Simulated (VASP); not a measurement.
Given:

```xyz
3
Lattice="0.0000 2.2954 2.2954 2.2954 0.0000 2.2954 2.2954 2.2954 0.0000" Properties=species:S:1:pos:R:3 pbc="T T T"
Li     1.1477     1.1477     1.1477
Li     3.4431     3.4181     3.4431
O      2.2954     4.5908     2.2954
```

Computed with PBEsol GGA, VASP's PBE PAW potentials (set 64) (plane waves; VASP). Settings: 600 eV cut-off, 8×8×8 Γ-centred mesh, Gaussian smearing of 0.050 eV, potentials Li_sv O.

Problem. Which forces act on the atoms, in eV/Å?

Solution. 
| atom | Fx | Fy | Fz |
|---|---|---|---|
| Li1 | 0.000 | -0.058 | 0.000 |
| Li2 | 0.000 | 0.126 | 0.000 |
| O3 | 0.000 | -0.069 | 0.000 |

Problem. Give the stress tensor in GPa (positive for a compressed cell).

Solution. 
```
-0.55   0.00  -0.07
 0.00  -0.53   0.00
-0.07   0.00  -0.55
```
The pressure is its mean diagonal, -0.54 GPa.

The compound is Li2O in the antifluorite structure. This cell was strained or had an atom moved on purpose.
